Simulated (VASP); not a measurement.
# WSeS in VASP: single point with PBEsol

Aim: the single point of WSeS with PBEsol.

Everything below comes from runs of VASP 6.6.1. Logs are shortened: lines on timing, memory, paths and dates and some standing lists are left out, and cuts for length are marked.

## (1) The cell of the first run

The cell holds a sheet with vacuum, 3 atoms: a = 3.189 Å, b = 3.189 Å, c = 19.248 Å, α = 90.00°, β = 90.00°, γ = 120.00°.

## (2) Single point, PBEsol

The input, INCAR:

```
SYSTEM = WSeS
  ALGO = Normal
  DIPOL = 0.5 0.5 0.499
  EDIFF = 1E-6
  ENCUT = 400
  GGA = PS
  GGA_COMPAT = .False.
  IDIPOL = 3
  ISIF = 2
  ISMEAR = 0
  LASPH = .True.
  LCHARG = .True.
  LDIPOL = .True.
  LELF = .True.
  LREAL = .False.
  LVACPOTAV = .True.
  LVHAR = .True.
  LWAVE = .False.
  NBANDS = 20
  NELM = 120
  NELMDL = -8
  PREC = Accurate
  SIGMA = 0.03
```

The input, KPOINTS:

```
k-points
0
Gamma
  12 12 1
  0 0 0
```

The input, POSCAR:

```
WSeS
1.0
    3.1894746714      0.0000000000      0.0000000000
   -1.5947373357      2.7621660902      0.0000000000
    0.0000000000      0.0000000000     19.2483398911
S W Se
1 1 1
Direct
    0.6666666667      0.3333333333      0.4156202584
    0.3333333333      0.6666666667      0.4955093825
    0.6666666667      0.3333333333      0.5843797416
```

Potentials or basis: VASP PAW PBE potentials, release 64 (S, W_sv, Se).

Started as:

```console
cat potpaw_PBE.64/S/POTCAR potpaw_PBE.64/W_sv/POTCAR potpaw_PBE.64/Se/POTCAR > POTCAR
mpirun -np 1 vasp_std > vasp.out
```

OUTCAR:

```text
SYSTEM = WSeS
   EDIFF = 1E-6
   ENCUT = 400
   GGA = PS
   ISIF = 2
   ISMEAR = 0
   LASPH = .True.
   LREAL = .False.
   NELM = 120
   NELMDL = -8
   PREC = Accurate

 ion  position               nearest neighbor table
   1  0.667  0.333  0.416-   2 2.40   2 2.40   2 2.40
   2  0.333  0.667  0.496-   1 2.40   1 2.40   1 2.40   3 2.51   3 2.51   3 2.51
   3  0.667  0.333  0.584-   2 2.51   2 2.51   2 2.51

  LATTYP: Found a hexagonal cell.
 ALAT       =     3.1894746714
 C/A-ratio  =     6.0349561838

  Lattice vectors:

 A1 = (   3.1894746714,   0.0000000000,   0.0000000000)
 A2 = (  -1.5947373357,   2.7621660902,   0.0000000000)
 A3 = (   0.0000000000,   0.0000000000,  19.2483398911)

Analysis of symmetry for initial positions (statically):
=====================================================================
 Subroutine PRICEL returns:
 Original cell was already a primitive cell.

 Routine SETGRP: Setting up the symmetry group for a
 hexagonal supercell.

 Subroutine GETGRP returns: Found  6 space group operations
 (whereof  6 operations were pure point group operations)
 out of a pool of 24 trial point group operations.

The static configuration has the point symmetry C_3v.

Analysis of symmetry for dynamics (positions and initial velocities):
=====================================================================
 Subroutine PRICEL returns:
 Original cell was already a primitive cell.

 Routine SETGRP: Setting up the symmetry group for a
 hexagonal supercell.

 Subroutine GETGRP returns: Found  6 space group operations
 (whereof  6 operations were pure point group operations)
 out of a pool of 24 trial point group operations.

The dynamic configuration has the point symmetry C_3v.

 Subroutine INISYM returns: Found  6 space group operations
 (whereof  6 operations are pure point group operations),
 and found     1 'primitive' translations

----------------------------------------------------------------------------------------

                                     Primitive cell

  volume of cell :     169.5752

  direct lattice vectors                    reciprocal lattice vectors
     3.189474671  0.000000000  0.000000000     0.313531256  0.181017355  0.000000000
    -1.594737336  2.762166090  0.000000000     0.000000000  0.362034710  0.000000000
     0.000000000  0.000000000 19.248339891     0.000000000  0.000000000  0.051952532

  length of vectors
     3.189474671  3.189474671 19.248339891     0.362034710  0.362034710  0.051952532

  position of ions in fractional coordinates (direct lattice)
     0.666666667  0.333333333  0.415620258
     0.333333333  0.666666667  0.495509383
     0.666666667  0.333333333  0.584379742

  ion indices of the primitive-cell ions
   primitive index   ion index
                 1           1
                 2           2
                 3           3

----------------------------------------------------------------------------------------

 KPOINTS: k-points

Automatic generation of k-mesh.
 Grid dimensions read from file:
 generate k-points for:   12   12    1

 Generating k-lattice:

  Cartesian coordinates                     Fractional coordinates (reciprocal lattice)
     0.026127605  0.015084780  0.000000000     0.083333333 -0.000000000  0.000000000
     0.000000000  0.030169559  0.000000000     0.000000000  0.083333333  0.000000000
     0.000000000  0.000000000  0.051952532     0.000000000  0.000000000  1.000000000

  Length of vectors
     0.030169559  0.030169559  0.051952532

  Shift w.r.t. Gamma in fractional coordinates (k-lattice)
     0.000000000  0.000000000  0.000000000

 Subroutine IBZKPT returns following result:
 ===========================================

 Found     19 irreducible k-points:

 Following reciprocal coordinates:
            Coordinates               Weight
  0.000000  0.000000  0.000000      1.000000
  0.083333  0.000000  0.000000      6.000000
  0.166667  0.000000  0.000000      6.000000
  0.250000  0.000000  0.000000      6.000000
  0.333333  0.000000  0.000000      6.000000
  0.416667  0.000000  0.000000      6.000000
[... 11 lines left out ...]
  0.333333  0.250000  0.000000     12.000000
  0.333333  0.333333  0.000000      2.000000
   k-points           NKPTS =     19   k-points in BZ     NKDIM =     19   number of bands    NBANDS=     20
   number of dos      NEDOS =    301   number of ions     NIONS =      3
   total plane-waves  NPLWV =  72576
   dimension x,y,z NGX =    24 NGY =   24 NGZ =  126
   dimension x,y,z NGXF=    48 NGYF=   48 NGZF=  252
   ions per type =               1   1   1
   NGX,Y,Z   is equivalent  to a cutoff of  12.51, 12.51, 10.88 a.u.
   NGXF,Y,Z  is equivalent  to a cutoff of  25.02, 25.02, 21.76 a.u.
 SYSTEM =  WSeS
   PREC   = accura    normal or accurate (medium, high low for compatibility)
   ISTART =      0    job   : 0-new  1-cont  2-samecut
   ICHARG =      2    charge: 1-file 2-atom 10-const
   ISPIN  =      1    spin polarized calculation?
   LNONCOLLINEAR =      F non collinear calculations
   LSORBIT =      F    spin-orbit coupling
   LASPH  =      T    aspherical Exc in radial PAW
   ENCUT  =  400.0 eV  29.40 Ry    5.42 a.u.   5.20  5.20 31.39*2*pi/ulx,y,z
   NELM   =    120;   NELMIN=  2; NELMDL= -8     # of ELM steps
   EDIFF  = 0.1E-05   stopping-criterion for ELM
   LREAL  =      F    real-space projection
   EDIFFG = 0.1E-04   stopping-criterion for IOM
   NSW    =      0    number of steps for IOM
   IBRION =     -1    ionic relax: 0-MD 1-quasi-New 2-CG
   NFREE  =      0    steps in history (QN), initial steepest desc. (CG)
   ISIF   =      2    stress and relaxation
   ISYM   =      2    0-nonsym 1-usesym 2-fastsym
   POTIM  = 0.5000    time-step for ionic-motion
   TEBEG  =    0.0;   TEEND  =   0.0 temperature during run
   PSTRESS=    0.0 pullay stress
   NELECT =      26.0000    total number of electrons
   NUPDOWN=      -1.0000    fix difference up-down
   EMIN   =  10.00;   EMAX   =-10.00  energy-range for DOS
   EFERMI =   0.00;   METHOD = LEGACY
   ISMEAR =     0;   SIGMA  =   0.03  broadening in eV -4-tet -1-fermi 0-gaus
   EFERMI_NEDOS =   21; number of points for ismear=-14 and -15
   IALGO  =     38    algorithm
   IMIX   =      4    mixing-type and parameters
     AMIX     =   0.40;   BMIX     =  1.00
     AMIX_MAG =   1.60;   BMIX_MAG =  1.00
  volume/ion in A,a.u.               =      56.53       381.45
  Fermi-wavevector in a.u.,A,eV,Ry     =   0.876217  1.655811 10.445967  0.767757
  Thomas-Fermi vector in A             =   1.995997
   LORBIT       =      0    0 simple, 1 ext, 2 COOP (PROOUT), +10 PAW based schemes
   GGA     = PS    functional components
   LHFCALC =     F    Hartree Fock is set to
   AEXX    =    0.0000 exact exchange contribution
   IVDW    =     0    specifies the selected vdW correction
   LEPSILON=     F    determine dielectric tensor
   LRPA    =     F    only Hartree local field effects (RPA)
 non-spin polarized calculation
 Gauss-broadening in eV      SIGMA  =   0.03
  energy-cutoff  :      400.00
  volume of cell :      169.58
 maximum number of plane-waves:      3104
 NGX is ok and might be reduce to    24
   NGX = 11   NGY = 11   NGZ = 63

 number of electron      26.0000001 magnetization

 dipolmoment           0.000000      0.000000     -0.033253 electrons x Angstroem

 Free energy of the ion-electron system (eV)
  ---------------------------------------------------
  ext. energy  EPLUGINS =         0.00000000
  ---------------------------------------------------
  free energy    TOTEN  =       -24.20923001 eV

  energy without entropy =      -24.20923001  energy(sigma->0) =      -24.20923001

 E-fermi :  -1.2041     XC(G=0):  -4.1554

 val. band max:       -1.5157831856   @ k =   0.3333   0.3333   0.0000
 cond. band min:       0.2903150396   @ k =   0.1667   0.1667   0.0000
 fundamental gap:      1.8060982253
 Fermi energy:        -1.2041352349

 k-point     1 :       0.0000    0.0000    0.0000
  band No.  band energies     occupation
      1     -75.3861      2.00000
      2     -39.6744      2.00000
      3     -39.4800      2.00000
      4     -39.4800      2.00000
      5     -16.5005      2.00000
      6     -14.9234      2.00000
[... 12 lines left out ...]
     19       3.8535      0.00000
     20       4.0068      0.00000

 k-point     2 :       0.0833    0.0000    0.0000
  band No.  band energies     occupation
      1     -75.3850      2.00000
      2     -39.6702      2.00000
      3     -39.5026      2.00000
      4     -39.4853      2.00000
      5     -16.3838      2.00000
      6     -14.8703      2.00000
[... 12 lines left out ...]
     19       4.0635      0.00000
     20       4.3114      0.00000

 k-point     3 :       0.1667    0.0000    0.0000
  band No.  band energies     occupation
      1     -75.3820      2.00000
      2     -39.6588      2.00000
      3     -39.5636      2.00000
      4     -39.4995      2.00000
      5     -16.0492      2.00000
      6     -14.7190      2.00000
[... 12 lines left out ...]
     19       4.4767      0.00000
     20       4.8723      0.00000

 k-point     4 :       0.2500    0.0000    0.0000
  band No.  band energies     occupation
      1     -75.3779      2.00000
      2     -39.6461      2.00000
      3     -39.6430      2.00000
      4     -39.5189      2.00000
      5     -15.5452      2.00000
      6     -14.4954      2.00000
[... 12 lines left out ...]
     19       5.0679      0.00000
     20       5.4256      0.00000

 k-point     5 :       0.3333    0.0000    0.0000
  band No.  band energies     occupation
      1     -75.3738      2.00000
      2     -39.7271      2.00000
      3     -39.6275      2.00000
      4     -39.5382      2.00000
      5     -14.9628      2.00000
      6     -14.2466      2.00000
[... 12 lines left out ...]
     19       5.3776      0.00000
     20       5.7481      0.00000

 k-point     6 :       0.4167    0.0000    0.0000
  band No.  band energies     occupation
      1     -75.3708      2.00000
      2     -39.7858      2.00000
      3     -39.6160      2.00000
      4     -39.5523      2.00000
      5     -14.4593      2.00000
      6     -14.0416      2.00000
[... 12 lines left out ...]
     19       5.6597      0.00000
     20       5.9372      0.00000

 k-point     7 :       0.5000    0.0000    0.0000
  band No.  band energies     occupation
      1     -75.3697      2.00000
      2     -39.8071      2.00000
      3     -39.6118      2.00000
      4     -39.5574      2.00000
      5     -14.2522      2.00000
      6     -13.9582      2.00000
[... 12 lines left out ...]
     19       5.8904      0.00000
     20       6.0893      0.00000
[... 162 lines left out ...]
 k-point    15 :       0.3333    0.1667    0.0000
  band No.  band energies     occupation
      1     -75.3697      2.00000
      2     -39.7663      2.00000
      3     -39.6118      2.00000
      4     -39.5997      2.00000
      5     -14.2841      2.00000
      6     -13.9466      2.00000
[... 12 lines left out ...]
     19       6.3359      0.00000
     20       6.9049      0.00000

 k-point    16 :       0.4167    0.1667    0.0000
  band No.  band energies     occupation
      1     -75.3687      2.00000
      2     -39.7804      2.00000
      3     -39.6087      2.00000
      4     -39.6081      2.00000
      5     -14.1034      2.00000
      6     -13.8665      2.00000
[... 12 lines left out ...]
     19       6.8272      0.00000
     20       7.3638      0.00000

 k-point    17 :       0.2500    0.2500    0.0000
  band No.  band energies     occupation
      1     -75.3697      2.00000
      2     -39.7469      2.00000
      3     -39.6196      2.00000
      4     -39.6118      2.00000
      5     -14.2946      2.00000
      6     -13.9426      2.00000
[... 12 lines left out ...]
     19       6.3434      0.00000
     20       6.6918      0.00000

 k-point    18 :       0.3333    0.2500    0.0000
  band No.  band energies     occupation
      1     -75.3682      2.00000
      2     -39.7508      2.00000
      3     -39.6525      2.00000
      4     -39.6061      2.00000
      5     -14.0176      2.00000
      6     -13.8103      2.00000
[... 12 lines left out ...]
     19       6.0554      0.00000
     20       7.3776      0.00000

 k-point    19 :       0.3333    0.3333    0.0000
  band No.  band energies     occupation
      1     -75.3676      2.00000
      2     -39.7248      2.00000
      3     -39.6922      2.00000
      4     -39.6040      2.00000
      5     -13.9204      2.00000
      6     -13.7534      2.00000
[... 12 lines left out ...]
     19       5.4368      0.00000
     20       7.6612      0.00000

------------------------ aborting loop because EDIFF is reached ----------------------------------------

  FORCE on cell =-STRESS in cart. coord.  units (eV):
  Direction    XX          YY          ZZ          XY          YZ          ZX
  --------------------------------------------------------------------------------------
  -------------------------------------------------------------------------------------
  Total        0.6568209      0.6568209      0.2622492      0.0000000      0.0000000      0.0000000
  in kB        6.2057649      6.2057649      2.4777789      0.0000000      0.0000000      0.0000000
  external PRESSURE =       4.9631029 kB  Pullay stress =       0.0000000 kB

 VOLUME and BASIS-vectors are now :
 -----------------------------------------------------------------------------
  energy-cutoff  :      400.00
  volume of cell :      169.58
      direct lattice vectors                 reciprocal lattice vectors
     3.189474671  0.000000000  0.000000000     0.313531256  0.181017355  0.000000000
    -1.594737336  2.762166090  0.000000000     0.000000000  0.362034710  0.000000000
     0.000000000  0.000000000 19.248339891     0.000000000  0.000000000  0.051952532

 POSITION                                       TOTAL-FORCE (eV/Angst)
 -----------------------------------------------------------------------------------
      1.59474      0.92072      8.00000        -0.000000      0.000000     -0.067104
     -0.00000      1.84144      9.53773         0.000000     -0.000000     -0.040982
      1.59474      0.92072     11.24834        -0.000000      0.000000      0.108086
 -----------------------------------------------------------------------------------
    total drift:                                0.000000      0.000000      0.000274

  FREE ENERGIE OF THE ION-ELECTRON SYSTEM (eV)
  ---------------------------------------------------
  free  energy   TOTEN  =       -24.2092300116 eV

  energy  without entropy=      -24.2092300116  energy(sigma->0) =      -24.20923001

 vacuum level on the upper side and lower side of the slab         3.571         4.254
```

Wall time 47 s (1 thread of Intel Xeon Platinum 8488C (Sapphire Rapids), shared host); peak memory 0.26 GiB.

What came out:

```yaml
Free_energy: -24.2092 eV
Largest_force: 0.108 eV/Å
Band_gap_on_the_k_mesh: 1.81 eV (least direct gap 1.91 eV)
```

Forces in eV/Å, atoms in the order of the input:
```
S    0.000  0.000 -0.067
W    0.000  0.000 -0.041
Se   0.000  0.000  0.108
```

Levels at points of the mesh, in eV from the valence-band top:
```
           k point  band 11  band 12  band 13  band 14  band 15  band 16
(0.00, 0.00, 0.00)    -1.18    -1.18    -0.21     3.08     3.08     3.37
(0.50, 0.00, 0.00)    -2.22    -0.96    -0.89     2.87     3.11     3.95
```

Caveat: the PAW data sets were made with another functional, which shifts forces and pressure a little; spin-orbit coupling is left out, which moves the levels of the heavy elements.
